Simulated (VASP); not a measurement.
Relaxed, unreconstructed slabs of Ir (fcc). These are r2SCAN meta-GGA, VASP's PBE PAW potentials (set 64) (plane waves; VASP) values and carry that method's errors.

Slab and bulk use different k-meshes, so the surface energy is good to a few per cent at best.

Task: Order the faces (100) [6 atoms], (111) [5 atoms] by surface energy, lowest first.

Result: (111) [5 atoms] (2.48 J/m²), (100) [6 atoms] (3.05 J/m²)

Task: And what are their work functions?

Result: (100) [6 atoms] 5.63 eV, (111) [5 atoms] 5.56 eV.

Runs of the series that failed, ran out of time, didn't relax or are held back are left out, and each face is given by its thickest slab.

The cell is a thin slab with vacuum, built from Ir (fcc).
